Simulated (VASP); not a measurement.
**La3In under strain**

How does the pressure of La3In answer to a change of volume? The bands are shown for each cell. All runs use LDA. Left out of this account: 1 further run (fields: a reference on another mesh). The start is a cell from a database of measured crystal structures.

Calculated with VASP 6.6.1; LDA; plane waves and PAW (La, In_d).

## 1. The structure

The structure is cubic, space group Pm-3m (No. 221). Conventional cell: a = 5.085 Å, b = 5.085 Å, c = 5.085 Å, α = 90.00°, β = 90.00°, γ = 90.00°. La has 4 In at 3.60 Å and 8 La at 3.60 Å nearest. In has 12 La at 3.60 Å nearest. Farther neighbours are not listed.

Structure file:

```
La In
1.0
     5.08540    0.00000    0.00000
     0.00000    5.08540    0.00000
     0.00000    0.00000    5.08540
La In
3 1
Direct
  0.00000 0.50000 0.50000
  0.50000 0.00000 0.50000
  0.50000 0.50000 0.00000
  0.00000 0.00000 0.00000
```

## 2. Bands, cell as listed

The mesh alone shows little of the dispersion and can miss band extrema, so KPOINTS_OPT adds a path through the symmetry points after the self-consistent cycle. LDA, the lowest rung, knows the local density alone.

Contents of INCAR:

```
SYSTEM = La3In
PREC = Accurate
ENCUT = 400
EDIFF = 1E-06
NELM = 100
ISMEAR = -1
SIGMA = 0.05
LREAL = .FALSE.
ALGO = Normal
GGA = CA
NBANDS = 37
LASPH = .TRUE.
LORBIT = 11
LWAVE = .FALSE.
LCHARG = .FALSE.
KPAR = 4
```

Contents of POSCAR:

```
La3In
1.0
    5.0854000000      0.0000000000      0.0000000000
    0.0000000000      5.0854000000      0.0000000000
    0.0000000000      0.0000000000      5.0854000000
La In
3 1
Direct
    0.0000000000      0.5000000000      0.5000000000
    0.5000000000      0.0000000000      0.5000000000
    0.5000000000      0.5000000000      0.0000000000
    0.0000000000      0.0000000000      0.0000000000
```

Contents of KPOINTS:

```
Automatic mesh
0
Gamma
6 6 6
0 0 0
```

Contents of KPOINTS_OPT:

```
Line mode
16
Line-mode
Reciprocal
  0.00000000   0.00000000   0.00000000 GAMMA
  0.00000000   0.50000000   0.00000000 X

  0.00000000   0.50000000   0.00000000 X
  0.50000000   0.50000000   0.00000000 M

  0.50000000   0.50000000   0.00000000 M
  0.00000000   0.00000000   0.00000000 GAMMA

  0.00000000   0.00000000   0.00000000 GAMMA
  0.50000000   0.50000000   0.50000000 R

  0.50000000   0.50000000   0.50000000 R
  0.00000000   0.50000000   0.00000000 X

  0.50000000   0.50000000   0.00000000 M
  0.50000000   0.50000000   0.50000000 R
```

PAW data sets: La and In_d (LDA family, release 64).

Launch:

```bash
> mpirun -np 4 vasp_std
```

What it wrote:

```text
[banner, memory and clock lines left out]
running    4 mpi-ranks, on    1 nodes
 distrk:  each k-point on    1 cores,    4 groups
 distr:  one band on    1 cores,    1 groups

 POSCAR found type information on POSCAR LaIn
 POSCAR found :  2 types and       4 ions
 LDA part: xc-table for (Slater(with rela. corr.)+CA(PZ))
 , standard interpolation
 POSCAR, INCAR and KPOINTS ok, starting setup
 FFT: planning ... GRIDC
 FFT: planning ... GRID_SOFT
 FFT: planning ... GRID
 WAVECAR not read
 entering main loop
       N       E                     dE             d eps       ncg     rms          rms(c)
DAV:   1     0.532451574519E+03    0.53245E+03   -0.13537E+04  1496   0.145E+03
DAV:   2     0.777407721163E+02   -0.45471E+03   -0.43637E+03  2072   0.330E+02
DAV:   3    -0.100406070984E+02   -0.87781E+02   -0.85565E+02  2024   0.185E+02
DAV:   4    -0.199945403215E+02   -0.99539E+01   -0.94284E+01  2705   0.547E+01
DAV:   5    -0.212033451231E+02   -0.12088E+01   -0.11856E+01  2912   0.190E+01    0.591E+00
DAV:   6    -0.211374899398E+02    0.65855E-01   -0.28054E+00  2624   0.993E+00    0.264E+00
DAV:   7    -0.211461694909E+02   -0.86796E-02   -0.54977E-01  2952   0.502E+00    0.982E-01
DAV:   8    -0.211469668614E+02   -0.79737E-03   -0.11140E-01  2944   0.176E+00    0.246E-01
DAV:   9    -0.211490630910E+02   -0.20962E-02   -0.25203E-02  2952   0.912E-01    0.159E-01
DAV:  10    -0.211495620349E+02   -0.49894E-03   -0.58021E-03  2928   0.425E-01    0.395E-02
DAV:  11    -0.211496868805E+02   -0.12485E-03   -0.14068E-03  2888   0.199E-01    0.163E-02
DAV:  12    -0.211497249573E+02   -0.38077E-04   -0.39326E-04  2952   0.883E-02    0.998E-03
DAV:  13    -0.211497337279E+02   -0.87706E-05   -0.98120E-05  2688   0.553E-02    0.104E-02
DAV:  14    -0.211497360646E+02   -0.23367E-05   -0.24593E-05  2128   0.227E-02    0.295E-03
DAV:  15    -0.211497366829E+02   -0.61833E-06   -0.68137E-06  1992   0.162E-02
   1 F= -.21149737E+02 E0= -.21124133E+02  d E =-.512073E-01
 Start KPOINTS_OPT (optional k-point list driver)
k-point batch [1-20\96]
       N       E                     dE             ncg
DAV:   1     0.552744431816E+04   -0.35913E+04     1480
DAV:   2    -0.380940757402E+04   -0.93369E+04     2120
DAV:   3    -0.552754853716E+04   -0.17181E+04     2088
DAV:   4    -0.569059609759E+04   -0.16305E+03     2749
DAV:   5    -0.571141086819E+04   -0.20815E+02     2888
DAV:   6    -0.571551868977E+04   -0.41078E+01     2952
DAV:   7    -0.571639054615E+04   -0.87186E+00     2888
DAV:   8    -0.571659902584E+04   -0.20848E+00     2952
DAV:   9    -0.571664865700E+04   -0.49631E-01     2880
DAV:  10    -0.571666039483E+04   -0.11738E-01     2944
DAV:  11    -0.571666302872E+04   -0.26339E-02     2872
DAV:  12    -0.571666359736E+04   -0.56864E-03     2264
DAV:  13    -0.571666372169E+04   -0.12433E-03     1992
DAV:  14    -0.571666374720E+04   -0.25513E-04     1976
DAV:  15    -0.571666375216E+04   -0.49508E-05     1960
DAV:  16    -0.571666375276E+04   -0.60455E-06     1560
[...]
k-point batch [81-96\96]
       N       E                     dE             ncg
DAV:   1     0.741946867650E+04   -0.14404E+05     1200
DAV:   2     0.409194050822E+03   -0.70103E+04     1576
DAV:   3    -0.111120488583E+04   -0.15204E+04     1632
DAV:   4    -0.130833177461E+04   -0.19713E+03     2168
DAV:   5    -0.133284720062E+04   -0.24515E+02     2344
DAV:   6    -0.133676967624E+04   -0.39225E+01     2368
DAV:   7    -0.133748800467E+04   -0.71833E+00     2352
DAV:   8    -0.133763684104E+04   -0.14884E+00     2368
DAV:   9    -0.133766951100E+04   -0.32670E-01     2352
DAV:  10    -0.133767666220E+04   -0.71512E-02     2368
DAV:  11    -0.133767822684E+04   -0.15646E-02     2344
DAV:  12    -0.133767855706E+04   -0.33022E-03     2080
DAV:  13    -0.133767862720E+04   -0.70141E-04     1656
DAV:  14    -0.133767864137E+04   -0.14174E-04     1600
DAV:  15    -0.133767864427E+04   -0.28917E-05     1520
DAV:  16    -0.133767864461E+04   -0.34718E-06     1232
```

Elapsed: 83 s, on 4 MPI ranks of Intel Xeon Platinum 8488C (Sapphire Rapids), shared host; peak memory 0.98 GiB.

Lines that name or quote the potential files are left out of all logs, and their timing lines are given in words.

Parts of OUTCAR (step 2):

```text
ion  position               nearest neighbor table
   1  0.000  0.500  0.500-   2 3.60   3 3.60   4 3.60   3 3.60   4 3.60   2 3.60   4 3.60   4 3.60
                             2 3.60   3 3.60   3 3.60   2 3.60
   2  0.500  0.000  0.500-   1 3.60   3 3.60   4 3.60   3 3.60   4 3.60   1 3.60   3 3.60   3 3.60
                             1 3.60   4 3.60   4 3.60   1 3.60
   3  0.500  0.500  0.000-   1 3.60   2 3.60   4 3.60   1 3.60   2 3.60   2 3.60   4 3.60   2 3.60
                             1 3.60   4 3.60   1 3.60   4 3.60
   4  0.000  0.000  0.000-   1 3.60   2 3.60   3 3.60   1 3.60   2 3.60   1 3.60   3 3.60   1 3.60
                             2 3.60   3 3.60   2 3.60   3 3.60

  LATTYP: Found a simple cubic cell.
 ALAT       =     5.0854000000

 Subroutine GETGRP returns: Found 48 space group operations
 (whereof 48 operations were pure point group operations)

The static configuration has the point symmetry O_h .

 Found     20 irreducible k-points:

   k-points           NKPTS =     20   k-points in BZ     NKDIM =     20   number of bands    NBANDS=     37

   dimension x,y,z NGX =    36 NGY =   36 NGZ =   36
   dimension x,y,z NGXF=    72 NGYF=   72 NGZF=   72

   ENCUT  =  400.0 eV  29.40 Ry    5.42 a.u.   8.29  8.29  8.29*2*pi/ulx,y,z

   NELECT =      46.0000    total number of electrons

 k-points in reciprocal lattice and weights: Automatic mesh
   0.00000000  0.00000000  0.00000000       0.005
   0.16666667  0.00000000  0.00000000       0.028
   0.33333333  0.00000000  0.00000000       0.028
   0.50000000  0.00000000  0.00000000       0.014
   0.16666667  0.16666667  0.00000000       0.056
   0.33333333  0.16666667  0.00000000       0.111
   0.50000000  0.16666667  0.00000000       0.056
   0.33333333  0.33333333  0.00000000       0.056
   0.50000000  0.33333333  0.00000000       0.056
[...]
0.50000000  0.50000000  0.33333333       0.028
   0.50000000  0.50000000  0.50000000       0.005

 average (electrostatic) potential at core
       1 -96.2936       2 -96.2936       3 -96.2936       4 -92.0713

 E-fermi :   7.8576

 k-point     1 :       0.0000    0.0000    0.0000
  band No.  band energies     occupation
    ...
     20       7.0080      2.00000
     21       7.0080      2.00000
     22       7.0448      2.00000
     23       7.0448      2.00000
     24       7.0448      2.00000
     25       8.6254      0.00000
     26       8.6254      0.00000
     27       8.6254      0.00000
     28       9.1854      0.00000
     29       9.5341      0.00000
    ...

 k-point     2 :       0.1667    0.0000    0.0000
  band No.  band energies     occupation
    ...
     20       6.7327      2.00000
     21       7.1055      2.00000
     22       7.1229      2.00000
     23       7.1229      2.00000
     24       7.2681      1.99998
     25       8.4990      0.00001
     26       8.5681      0.00000
     27       8.5681      0.00000
     28       9.1198      0.00000
     29       9.4549      0.00000
    ...

 k-point     3 :       0.3333    0.0000    0.0000
  band No.  band energies     occupation
    ...
     19       5.8585      2.00000
     20       6.2680      2.00000
     21       7.1848      2.00000
     22       7.1848      2.00000
     23       7.2465      1.99999
     24       7.9451      0.29629
     25       8.7095      0.00000
     26       8.7095      0.00000
     27       8.7241      0.00000
     28       8.9554      0.00000
    ...

  Total       -3.5239254     -3.5239254     -3.5239254      0.0000000     -0.0000000      0.0000000
  in kB      -42.9301038    -42.9301038    -42.9301038      0.0000000     -0.0000000      0.0000000
  external PRESSURE =     -42.9301038 kB  Pullay stress =       0.0000000 kB

  energy-cutoff  :      400.00
  volume of cell :      131.52
      direct lattice vectors                 reciprocal lattice vectors
     5.085400000  0.000000000  0.000000000     0.196641365  0.000000000  0.000000000
     0.000000000  5.085400000  0.000000000     0.000000000  0.196641365  0.000000000
     0.000000000  0.000000000  5.085400000     0.000000000  0.000000000  0.196641365

 POSITION                                       TOTAL-FORCE (eV/Angst)
 -----------------------------------------------------------------------------------
      0.00000      2.54270      2.54270         0.000000      0.000000      0.000000
      2.54270      0.00000      2.54270         0.000000      0.000000      0.000000
      2.54270      2.54270      0.00000         0.000000      0.000000      0.000000
      0.00000      0.00000      0.00000         0.000000      0.000000      0.000000
 -----------------------------------------------------------------------------------
    total drift:                                0.000000      0.000000      0.000000

  FREE ENERGIE OF THE ION-ELECTRON SYSTEM (eV)
  ---------------------------------------------------
  free  energy   TOTEN  =       -21.1497366829 eV

  energy  without entropy=      -21.0985294197  energy(sigma->0) =      -21.12413305

 total charge
# of ion       s       p       d       f       tot
--------------------------------------------------
    1        2.070   5.554   0.902   0.105   8.632
    2        2.070   5.554   0.902   0.105   8.632
    3        2.070   5.554   0.902   0.105   8.632
    4        0.912   0.720   9.815   0.000  11.448
--------------------------------------------------
tot          7.122  17.383  12.522   0.315  37.342

[... 3 further parts left out ...]
```

The k-mesh is coarse for a metal. Spin-orbit coupling is off here; with elements this heavy it splits and shifts levels by tenths of an eV or more. At this level the cell is under a tension of 4.3 GPa, so at these settings it is away from equilibrium.

Numbers from this step:

- electronic steps: 15
- electrons: 46
- bands: 37
- irreducible k points: 20
- symmetry operations: 48
- free energy (TOTEN): -21.15 eV
- energy at zero smearing: -21.12 eV
- Fermi energy: 7.858 eV
- pressure: -4.293 GPa
- metallic: yes

Electronic bands along the path, in eV, zero at the Fermi level; # counts the bands kept:

```tsv
point	#3	#4	#5	#6	#7	#8	#9	#10
Γ	-0.85	-0.85	-0.81	-0.81	-0.81	0.77	0.77	0.77
0.47 of the way	-1.40	-0.70	-0.69	-0.69	-0.35	0.67	0.72	0.72
X	-1.17	-0.69	-0.69	-0.53	0.62	0.99	1.05	1.15
0.47 of the way	-1.03	-1.02	-0.80	-0.15	0.34	0.64	1.00	1.02
M	-1.33	-1.33	-0.01	-0.01	0.27	0.66	1.00	1.00
0.47 of the way	-1.23	-1.11	-0.97	-0.21	0.06	0.19	0.99	1.16
Γ	-0.85	-0.85	-0.81	-0.81	-0.81	0.77	0.77	0.77
0.47 of the way	-1.21	-0.73	-0.73	-0.07	-0.07	0.50	1.06	1.06
R	-1.08	-1.08	0.28	0.28	0.28	1.16	1.39	1.39
0.53 of the way	-1.45	-0.71	-0.22	0.17	0.31	0.48	0.61	0.91
X	-1.17	-0.69	-0.69	-0.53	0.62	0.99	1.05	1.15
jump to M	-1.33	-1.33	-0.01	-0.01	0.27	0.66	1.00	1.00
0.47 of the way	-1.16	-0.63	-0.53	-0.01	-0.01	0.90	1.04	1.04
R	-1.08	-1.08	0.28	0.28	0.28	1.16	1.39	1.39
```

Of the projections kept (La, In), the largest for each band there; the rest of the weight can lie on other orbitals:

```tsv
point	#3	#4	#5	#6	#7	#8	#9	#10
Γ	La 0.95	La 0.95	La 0.98	La 0.98	La 0.98	La 0.70	La 0.70	La 0.70
X	La 0.99	La 0.69	La 0.69	La 1.00	La 0.97	La 0.98	La 1.00	La 1.00
M	La 0.61	La 0.61	La 0.98	La 0.98	La 1.00	La 1.00	La 1.00	La 1.00
Γ	La 0.95	La 0.95	La 0.98	La 0.98	La 0.98	La 0.70	La 0.70	La 0.70
R	La 0.98	La 0.98	La 0.51	La 0.51	La 0.51	La 1.00	La 1.00	La 1.00
X	La 0.99	La 0.69	La 0.69	La 1.00	La 0.97	La 0.98	La 1.00	La 1.00
```

There is no gap at this level.

(Continued in part 2 of 4.)

[Lines on the potential files, build, host, timing and source positions are cut from VASP's logs without a mark.]

[Logs are printed without paths, hosts, clocks, repeated set-up lines and the standing remarks that a program may print on its own settings, such as how far it seeks lower states.]

[Hosts, paths, dates, database ids (printed as entryN), source tags and the programs' standing remarks are cut or masked in the printed files.]

[A measured line is paired with the nearest computed mode of its activity, which favours agreement.]

[In band tables of VASP the shares of atoms and orbitals are scaled to a sum of 1 inside the atoms' spheres.]
